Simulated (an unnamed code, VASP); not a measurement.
# CdSe: VASP beside the unnamed code, part 2 of 2

Aim: how closely do two programs agree when they are given the same cell, functional and k mesh? The cell is generated by rule, not measured, and may not be a known phase. Of the first pair: The structure shown is the start of the unnamed-code relaxation below; VASP solves that cell, so the two are compared at the walk's first step.

VASP 6.6.1 and the unnamed code.

So far: Set-up; the unnamed code: relaxation, r2SCAN.

## (3) VASP: single point, r2SCAN, start cell, pair 1

Level of this step: VASP Kohn-Sham DFT of a periodic cell, r2SCAN, VASP PAW PBE potentials, recommended; plane waves and PAW (Cd, Se); invented cell (VASP).

The same cell, functional and mesh now go to VASP, with its own data sets.

Lines of VASP's logs that name or quote its potential files are left out.

File INCAR:

```
  ALGO = Normal
  EDIFF = 1E-6
  ENCUT = 520
  ISIF = 2
  ISMEAR = 0
  LASPH = T
  LCHARG = F
  LMIXTAU = T
  LREAL = F
  LWAVE = F
  METAGGA = R2SCAN
  NBANDS = 36
  NELM = 60
  PREC = Accurate
  SIGMA = 0.01
```

File POSCAR:

```
CdSe
1.0
    4.3130000000      0.0000000000      0.0000000000
   -2.1565000000      3.7351675665      0.0000000000
    0.0000000000      0.0000000000     10.8605610293
Cd Se
3 3
Direct
    0.0000000000      0.0000000000      0.0000000000
    0.3333333333      0.6666666667      0.3333333333
    0.6666666667      0.3333333333      0.6666666667
    0.0000000000      0.0000000000      0.2500000000
    0.3333333333      0.6666666667      0.5833333333
    0.6666666667      0.3333333333      0.9166666667
```

File KPOINTS:

```
k-points
0
Gamma
  6 6 2
```

The projector-augmented-wave data sets are Cd and Se (PBE family, release 64).

Launch:

```sh
mpirun -np 1 vasp_std > vasp.out
```

Numbers of over 12 decimals in the logs are rounded to 6 here.

The log of the run:

```text
[banner, memory and clock lines left out]
POSCAR found type information on POSCAR CdSe
 POSCAR found :  2 types and       6 ions
|                                                                             |
|                                                                             |
|     You enforced a specific xc type in the INCAR file but a different       |
|     [... a line on the potential file left out ...]
|     I HOPE YOU KNOW WHAT YOU ARE DOING!                                     |
|                                                                             |

 LDA part: xc-table for (None), standard interpolation
 POSCAR, INCAR and KPOINTS ok, starting setup
 FFT: planning ... GRIDC
 FFT: planning ... GRID_SOFT
 FFT: planning ... GRID
 WAVECAR not read
 entering main loop
N       E                     dE             d eps       ncg     rms          rms(c)
DAV:   1     0.278301673012E+03    0.27830E+03   -0.26124E+04  1016   0.138E+03
DAV:   2    -0.985031135787E+02   -0.37680E+03   -0.36642E+03  1092   0.336E+02
DAV:   3    -0.122157814805E+03   -0.23655E+02   -0.23523E+02  1192   0.828E+01
DAV:   4    -0.122394782331E+03   -0.23697E+00   -0.23670E+00  1156   0.794E+00
DAV:   5    -0.122396542635E+03   -0.17603E-02   -0.17600E-02  1180   0.650E-01    0.951E+00
DAV:   6    -0.114173955936E+03    0.82226E+01   -0.90592E+00  1172   0.306E+01    0.113E+01
DAV:   7    -0.112849604161E+03    0.13244E+01   -0.60355E-01  1096   0.543E+00    0.909E+00
DAV:   8    -0.111492327510E+03    0.13573E+01   -0.37140E-01  1040   0.491E+00    0.847E-01
DAV:   9    -0.107545891999E+03    0.39464E+01   -0.12539E+00  1032   0.642E+00    0.969E-01
DAV:  10    -0.107535507999E+03    0.10384E-01   -0.35575E-02  1072   0.981E-01    0.940E-01
DAV:  11    -0.107445312942E+03    0.90195E-01   -0.13193E-02  1080   0.669E-01    0.113E+00
DAV:  12    -0.107425023977E+03    0.20289E-01   -0.21593E-01  1008   0.298E+00    0.326E-01
DAV:  13    -0.107644106618E+03   -0.21908E+00   -0.12114E-01  1008   0.176E+00    0.595E-01
DAV:  14    -0.107641161786E+03    0.29448E-02   -0.20212E-02  1008   0.940E-01    0.270E-01
[...]
DAV:  23    -0.107717735658E+03   -0.34937E-03   -0.12934E-04  1056   0.653E-02    0.936E-02
DAV:  24    -0.107717652628E+03    0.83030E-04   -0.68794E-05  1032   0.418E-02    0.876E-02
DAV:  25    -0.107717638851E+03    0.13778E-04   -0.17995E-04  1088   0.580E-02    0.362E-02
DAV:  26    -0.107717674155E+03   -0.35304E-04   -0.49723E-05  1012   0.455E-02    0.245E-02
DAV:  27    -0.107717668096E+03    0.60586E-05   -0.51084E-06   940   0.162E-02    0.114E-02
DAV:  28    -0.107717674133E+03   -0.60361E-05   -0.20773E-06   808   0.105E-02    0.608E-03
DAV:  29    -0.107717676440E+03   -0.23073E-05   -0.11158E-06   728   0.762E-03    0.254E-03
DAV:  30    -0.107717676245E+03    0.19488E-06   -0.79192E-08   556   0.185E-03
   1 F= -.10771768E+03 E0= -.10771768E+03  d E =-.396287E-36
```

Hardware: 1 MPI rank of an x86-64 processor (model not recorded), shared host.

Parts of OUTCAR (step 3):

```text
 ion  position               nearest neighbor table
   1  0.000  0.000  0.000-   6 2.65   6 2.65   6 2.65   4 2.72
   2  0.333  0.667  0.333-   4 2.65   4 2.65   4 2.65   5 2.72
   3  0.667  0.333  0.667-   5 2.65   5 2.65   5 2.65   6 2.72
   4  0.000  0.000  0.250-   2 2.65   2 2.65   2 2.65   1 2.72
   5  0.333  0.667  0.583-   3 2.65   3 2.65   3 2.65   2 2.72
   6  0.667  0.333  0.917-   1 2.65   1 2.65   1 2.65   3 2.72

   3 primitive cells build up your supercell.

   3 primitive cells build up your supercell.

----------------------------------------------------------------------------------------

  volume of cell :      58.3204

  direct lattice vectors                    reciprocal lattice vectors
     2.156500000 -1.245055855  3.620187009     0.231857176 -0.133862803  0.092076275
    -0.000000000  2.490111711  3.620187009     0.000000000  0.267725606  0.092076275
    -2.156500000 -1.245055856  3.620187010    -0.231857176 -0.133862803  0.092076275

 Following reciprocal coordinates:
            Coordinates               Weight
  0.000000  0.000000  0.000000      1.000000
  0.166667 -0.000000  0.000000      6.000000
  0.333333  0.000000  0.000000      6.000000
  0.500000 -0.000000  0.000000      3.000000
  0.166667  0.166667  0.000000      6.000000
  0.333333  0.166667  0.000000     12.000000
  0.333333  0.333333  0.000000      2.000000
  0.000000  0.000000  0.500000      1.000000
  0.166667 -0.000000  0.500000      6.000000
  0.333333  0.000000  0.500000      6.000000
[...]
6      -7.6308      2.00000
      7      -7.6289      2.00000
      8      -7.5917      2.00000
      9      -7.5812      2.00000
     10      -7.5566      2.00000
     11      -7.5253      2.00000
     12      -7.3448      2.00000
     13      -7.3399      2.00000
     14      -7.3392      2.00000
     15      -7.3191      2.00000
     16      -7.3135      2.00000
     17      -7.3129      2.00000
     18      -7.0217      2.00000
     19      -3.6705      2.00000
     20      -1.7768      2.00000
     21      -1.6037      2.00000
     22      -1.1654      2.00000
     23      -0.5023      2.00000
     24      -0.4290      2.00000
     25      -0.3342      2.00000
     26      -0.2473      2.00000
     27       0.1622      2.00000
     28       3.2580      0.00000
     29       3.4894      0.00000
     30       4.2615      0.00000
     31       5.5448      0.00000
     32       6.3618      0.00000
     33       6.4888      0.00000
     34       7.3144      0.00000
     35       7.3663      0.00000
     36       7.7757      0.00000

 k-point    10 :       0.3333    0.0000    0.5000
  band No.  band energies     occupation
      1     -12.1670      2.00000
      2     -12.1412      2.00000
      3     -12.0186      2.00000
      4      -7.6174      2.00000
      5      -7.5972      2.00000
      6      -7.5476      2.00000
      7      -7.5373      2.00000
      8      -7.5264      2.00000
      9      -7.5103      2.00000
     10      -7.4769      2.00000
     11      -7.3810      2.00000
     12      -7.3248      2.00000
     13      -7.3239      2.00000
     14      -7.3065      2.00000
     15      -7.2946      2.00000
     16      -7.2684      2.00000
     17      -7.2532      2.00000
     18      -6.9272      2.00000
     19      -3.4588      2.00000
     20      -3.1504      2.00000
     21      -2.6362      2.00000
     22      -2.0658      2.00000
     23      -0.9562      2.00000
     24      -0.9389      2.00000
     25      -0.8324      2.00000
     26      -0.4579      2.00000
     27      -0.1843      2.00000
     28       3.3097      0.00000
     29       4.2633      0.00000
     30       4.6192      0.00000
     31       4.7372      0.00000
     32       5.9319      0.00000
     33       7.1208      0.00000
     34       7.4392      0.00000
     35       7.5021      0.00000
     36       8.2421      0.00000

 k-point    11 :       0.5000   -0.0000    0.5000
  band No.  band energies     occupation
      1     -12.0980      2.00000
      2     -12.0219      2.00000
      3     -12.0219      2.00000
      4      -7.6026      2.00000
      5      -7.5884      2.00000
      6      -7.5136      2.00000
      7      -7.5136      2.00000
      8      -7.4951      2.00000
      9      -7.4951      2.00000
     10      -7.4166      2.00000
     11      -7.4166      2.00000
     12      -7.3114      2.00000
     13      -7.3066      2.00000
     14      -7.2883      2.00000
     15      -7.2883      2.00000
     16      -7.0456      2.00000
     17      -7.0010      2.00000
     18      -7.0010      2.00000
     19      -3.8542      2.00000
     20      -3.4192      2.00000
     21      -3.4192      2.00000
     22      -1.6592      2.00000
     23      -1.6592      2.00000
     24      -1.1105      2.00000
     25      -1.1105      2.00000
     26      -0.3825      2.00000
     27      -0.3604      2.00000
     28       3.1365      0.00000
     29       4.3999      0.00000
     30       4.3999      0.00000
     31       5.0450      0.00000
     32       5.0450      0.00000
     33       7.1396      0.00000
     34       7.3480      0.00000
     35       8.1056      0.00000
     36       8.4672      0.00000

 k-point    12 :       0.1667    0.1667    0.5000
  band No.  band energies     occupation
      1     -12.1933      2.00000
      2     -12.1933      2.00000
      3     -12.0331      2.00000
      4      -7.6092      2.00000
      5      -7.6092      2.00000
      6      -7.5713      2.00000
      7      -7.5713      2.00000
      8      -7.5445      2.00000
      9      -7.5339      2.00000
     10      -7.4356      2.00000
     11      -7.4355      2.00000
     12      -7.3608      2.00000
     13      -7.3197      2.00000
     14      -7.3072      2.00000
     15      -7.3072      2.00000
     16      -7.3022      2.00000
     17      -7.3022      2.00000
     18      -6.9429      2.00000
     19      -3.4664      2.00000
     20      -2.5261      2.00000
     21      -2.5261      2.00000
     22      -1.8498      2.00000
     23      -1.0554      2.00000
     24      -0.6186      2.00000
     25      -0.6186      2.00000
     26      -0.5838      2.00000
     27      -0.5838      2.00000
     28       3.9434      0.00000
     29       3.9434      0.00000
     30       5.2860      0.00000
     31       5.7586      0.00000
     32       5.7586      0.00000
     33       6.0628      0.00000
     34       7.2954      0.00000
     35       7.5654      0.00000
     36       7.5654      0.00000

------------------------ aborting loop because EDIFF is reached ----------------------------------------

  FORCE on cell =-STRESS in cart. coord.  units (eV):
  Direction    XX          YY          ZZ          XY          YZ          ZX
  --------------------------------------------------------------------------------------
  augment   100.30444   100.30451   100.38487     0.00007     0.00000    -0.00001
  -------------------------------------------------------------------------------------
  Total        0.5500516      0.5500516     -1.9343398      0.0000000     -0.0000000      0.0000000
  in kB        5.0370032      5.0370032    -17.7133838      0.0000000     -0.0000000      0.0000000
  external PRESSURE =      -2.5464591 kB  Pullay stress =       0.0000000 kB

 VOLUME and BASIS-vectors are now :
 -----------------------------------------------------------------------------
  energy-cutoff  :      520.00
  volume of cell :      174.96
      direct lattice vectors                 reciprocal lattice vectors
     4.313000000  0.000000000  0.000000000     0.231857176  0.133862803  0.000000000
    -2.156500000  3.735167566  0.000000000     0.000000000  0.267725606  0.000000000
     0.000000000  0.000000000 10.860561029     0.000000000  0.000000000  0.092076275

 POSITION                                       TOTAL-FORCE (eV/Angst)
 -----------------------------------------------------------------------------------
      0.00000      0.00000      0.00000         0.000000      0.000000      0.164323
     -0.00000      2.49011      3.62019        -0.000000      0.000000      0.164323
      2.15650      1.24506      7.24037        -0.000000     -0.000000      0.164323
      0.00000      0.00000      2.71514        -0.000000      0.000000     -0.164323
     -0.00000      2.49011      6.33533        -0.000000      0.000000     -0.164323
      2.15650      1.24506      9.95551        -0.000000      0.000000     -0.164323
 -----------------------------------------------------------------------------------
    total drift:                                0.000009     -0.000005      0.004271

  FREE ENERGIE OF THE ION-ELECTRON SYSTEM (eV)
  ---------------------------------------------------
  free  energy   TOTEN  =      -107.7176762449 eV

  energy  without entropy=     -107.7176762449  energy(sigma->0) =     -107.71767624

[... 2 further parts left out ...]
```

The run ends at a pressure of -0.25 GPa, with forces up to 0.16 eV/Å.

## (4) Comparison

Known differences besides the potentials themselves: VASP keeps PBE cores, the unnamed code makes them for the functional; fixed occupations in the unnamed code, narrow Gaussian smearing in VASP; the data sets hold 108 valence electrons in the unnamed code (on its default PAW (the set named soft_2) files) and 54 in VASP; the cutoff is 500 eV in the unnamed code and 520 eV in VASP. Total energies have different zeros and are not compared.

Forces (eV/Å; atoms numbered as in POSCAR):

| atom | unnamed code x, y, z | VASP x, y, z |
| --- | --- | --- |
| Cd1 | 0.000, 0.000, 0.158 | 0.000, 0.000, 0.164 |
| Cd2 | 0.000, 0.000, 0.158 | 0.000, 0.000, 0.164 |
| Cd3 | 0.000, 0.000, 0.158 | 0.000, 0.000, 0.164 |
| Se4 | 0.000, 0.000, -0.158 | 0.000, 0.000, -0.164 |
| Se5 | 0.000, 0.000, -0.158 | 0.000, 0.000, -0.164 |
| Se6 | 0.000, 0.000, -0.158 | 0.000, 0.000, -0.164 |

The forces differ by 3.5 meV/Å r.m.s., which is 3.7 % of the r.m.s. force of 0.095 eV/Å (both taken over all components).

## (5) the unnamed code: relaxation, r2SCAN

This run makes the geometry at which the two programs are then compared. The cell compared in this pair holds 171.99 Å³, against 174.96 Å³ for the pair before.

The structure compared here is the end of the unnamed-code relaxation.

This is the run of step 2 again, met here at its other cell.

## (6) VASP: single point, r2SCAN, cell relaxed in part, pair 2

The same cell, functional and mesh now go to VASP, with its own data sets.

File INCAR:

```
ALGO = Normal
EDIFF = 1E-7
ENCUT = 520
ISIF = 2
ISMEAR = 0
LASPH = True
LCHARG = True
LELF = True
LMIXTAU = True
LREAL = False
LVHAR = True
LWAVE = False
METAGGA = R2SCAN
NBANDS = 36
NELM = 100
PREC = Accurate
SIGMA = 0.01
```

File POSCAR:

```
CdSe
1.0
    4.3130000000      0.0000000000      0.0000000000
   -2.1565000000      3.7351675665      0.0000000000
    0.0000000000      0.0000000000     10.6761525475
Cd Se
3 3
Direct
    0.0000000000      0.0000000000      0.0007548061
    0.3333333333      0.6666666667      0.3340881394
    0.6666666667      0.3333333333      0.6674214728
    0.0000000000      0.0000000000      0.2492451939
    0.3333333333      0.6666666667      0.5825785272
    0.6666666667      0.3333333333      0.9159118606
```

KPOINTS is that of step 3.

Launch:

```sh
mpirun -np 1 vasp_std > vasp.out
```

The log of the run:

```text
[banner, memory and clock lines left out]
POSCAR found type information on POSCAR CdSe
[...]
[... a notice as in an earlier step ...]

 LDA part: xc-table for (None), standard interpolation
 POSCAR, INCAR and KPOINTS ok, starting setup
[...]
entering main loop
N       E                     dE             d eps       ncg     rms          rms(c)
DAV:   1     0.278180865543E+03    0.27818E+03   -0.26094E+04  1008   0.138E+03
DAV:   2    -0.990614213710E+02   -0.37724E+03   -0.36558E+03  1100   0.337E+02
DAV:   3    -0.122154418622E+03   -0.23093E+02   -0.22926E+02  1208   0.824E+01
DAV:   4    -0.122385570933E+03   -0.23115E+00   -0.23083E+00  1136   0.778E+00
[...]
DAV:  31    -0.107736859584E+03   -0.35278E-06   -0.24387E-07   828   0.380E-03    0.298E-03
DAV:  32    -0.107736859756E+03   -0.17133E-06   -0.13635E-07   764   0.280E-03    0.903E-04
DAV:  33    -0.107736859716E+03    0.40029E-07   -0.32787E-08   556   0.101E-03
   1 F= -.10773686E+03 E0= -.10773686E+03  d E =-.235800E-21
```

OUTCAR, selected parts (step 6):

```text
 POSITION                                       TOTAL-FORCE (eV/Angst)
 -----------------------------------------------------------------------------------
      0.00000      0.00000      0.00806        -0.000000     -0.000000      0.000874
     -0.00000      2.49011      3.56678         0.000000     -0.000000      0.000874
      2.15650      1.24506      7.12549        -0.000000     -0.000000      0.000874
      0.00000      0.00000      2.66098         0.000000      0.000000     -0.000874
     -0.00000      2.49011      6.21970         0.000000      0.000000     -0.000874
      2.15650      1.24506      9.77841         0.000000      0.000000     -0.000874
 -----------------------------------------------------------------------------------
    total drift:                                0.000009     -0.000005      0.001005

  FREE ENERGIE OF THE ION-ELECTRON SYSTEM (eV)
  ---------------------------------------------------
  free  energy   TOTEN  =      -107.7368597157 eV

  energy  without entropy=     -107.7368597157  energy(sigma->0) =     -107.73685972
```

The run ends at a pressure of 0.57 GPa, with forces up to 8.7e-4 eV/Å.

## (7) Side by side

What differs besides the data sets and the points named for the pairs above, as far as they apply: the data sets hold 108 valence electrons in the unnamed code (on its default PAW (the set named soft_2) files) and 54 in VASP; the unnamed code's pressure holds a Pulay correction, VASP's none. Total energies have different zeros and are not compared.

Compared:

| quantity | unnamed code | VASP | difference |
| --- | --- | --- | --- |
| pressure (GPa) | 0.32 | 0.57 | -0.25 |
| gap on the k mesh (eV) | 1.035 | 1.026 | +0.010 |

A gap on the mesh is an upper bound, since the band edges may lie between its points.

## (8) Results

| Item | Value |
| --- | --- |
| r.m.s. force difference (single point, r2SCAN, start cell, pair 1) | 3.5 meV/Å |
| difference in gap on the k mesh (single point, r2SCAN, cell relaxed in part, pair 2) | 0.0097 eV |

**Reading.** The r.m.s. force difference is 3.5 meV/Å (single point, r2SCAN, start cell, pair 1), within the 12 meV/Å picked in this series as the mark of a large difference. The data sets hold unlike numbers of valence electrons (108 in the unnamed code and 54 in VASP), so part of the differences may come from the potentials. How closely two codes agree says nothing of how well the functional describes the real material.

[Lines on the potential files, build, host, timing and source positions are cut from VASP's logs without a mark.]

[Logs are printed without paths, hosts, clocks, repeated set-up lines and the standing remarks that a program may print on its own settings, such as how far it seeks lower states.]

[Hosts, paths, dates, database ids (printed as entryN), source tags and the programs' standing remarks are cut or masked in the printed files.]

[VASP runs that did not converge can be left out without a line of their own.]
